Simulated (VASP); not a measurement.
Output of a VASP run:

**OSZICAR**
```
       N       E                     dE             d eps       ncg     rms          rms(c)
DAV:   1     0.790559986227E+02    0.79056E+02   -0.79003E+03  3908   0.136E+03
DAV:   2    -0.189478859071E+01   -0.80951E+02   -0.76978E+02  4265   0.252E+02
DAV:   3    -0.719343513487E+01   -0.52986E+01   -0.52754E+01  4765   0.677E+01
DAV:   4    -0.725837348505E+01   -0.64938E-01   -0.64910E-01  4495   0.796E+00
DAV:   5    -0.725939777810E+01   -0.10243E-02   -0.10243E-02  4775   0.988E-01    0.647E+00
DAV:   6    -0.684171240448E+01    0.41769E+00   -0.96559E-01  5927   0.360E+01    0.504E+00
DAV:   7    -0.682664231786E+01    0.15070E-01   -0.31976E-01  4215   0.546E+00    0.258E+00
DAV:   8    -0.682610420431E+01    0.53811E-03   -0.55737E-03  4620   0.688E-01    0.736E-01
DAV:   9    -0.682642959280E+01   -0.32539E-03   -0.10479E-03  4478   0.317E-01    0.129E-01
DAV:  10    -0.682657811691E+01   -0.14852E-03   -0.16816E-04  4420   0.133E-01    0.613E-02
DAV:  11    -0.682660170038E+01   -0.23583E-04   -0.37195E-05  4328   0.783E-02    0.913E-03
DAV:  12    -0.682660312967E+01   -0.14293E-05   -0.26542E-06  4502   0.173E-02    0.643E-03
DAV:  13    -0.682660302231E+01    0.10736E-06   -0.26748E-07  2785   0.125E-02
   1 F= -.68266030E+01 E0= -.68266030E+01  d E =-.183597E-16
```

OUTCAR:
```
------------------------ aborting loop because EDIFF is reached ----------------------------------------
  FORCE on cell =-STRESS in cart. coord.  units (eV):
  Direction    XX          YY          ZZ          XY          YZ          ZX
  --------------------------------------------------------------------------------------
  Total       -0.4500641     -0.6144687     -0.4262514      0.0000000     -0.3240915      0.0000000
  in kB      -17.3390118    -23.6728050    -16.4216101      0.0000000    -12.4858331      0.0000000
  external PRESSURE =     -19.1444756 kB  Pullay stress =       0.0000000 kB
  volume of cell :       41.59
      direct lattice vectors                 reciprocal lattice vectors
     0.000000000  2.782799000  2.735865000    -0.183069445  0.179675212  0.182757556
     2.731204000  0.000000000  2.735865000     0.183069445 -0.179675212  0.182757556
     2.731204000  2.782799000  0.000000000     0.183069445  0.179675212 -0.182757556
  FREE ENERGIE OF THE ION-ELECTRON SYSTEM (eV)
  ---------------------------------------------------
  free  energy   TOTEN  =        -6.8266030223 eV

  energy  without entropy=       -6.8266030223  energy(sigma->0) =       -6.82660302
```
(Selected blocks of OUTCAR.)

### POSCAR
```
ZnS
1
    0.0000000000     2.7827990000     2.7358650000
    2.7312040000     0.0000000000     2.7358650000
    2.7312040000     2.7827990000     0.0000000000
Zn S
1 1
Direct
  0.0000000000   0.0000000000   0.0000000000
  0.2348820000   0.2651180000   0.2651180000
```

Q: Reconstruct the remaining input files.

A: Several could match; the one computed here: the input of the run itself, PBE GGA, plane waves, VASP's PBE PAW potentials (set 64).

INCAR:
```
ALGO  =  Normal
EDIFF  =  1E-6
ENCUT  =  400
GGA  =  PE
ISIF  =  2
ISMEAR  =  0
LASPH  =  .TRUE.
LCHARG  =  .FALSE.
LMAXMIX  =  4
LREAL  =  .FALSE.
LWAVE  =  .FALSE.
NELM  =  100
PREC  =  Accurate
SIGMA  =  0.05
SYSTEM  =  ZnS
```

File KPOINTS:
```
Automatic
0
gamma
8 8 8
0 0 0
```

POTCAR, in this order: Zn S (PBE.64 set). Program: vasp_std.

The compound is ZnS in the zinc blende structure. The cell was not relaxed at this level, atoms are displaced from their ideal sites.
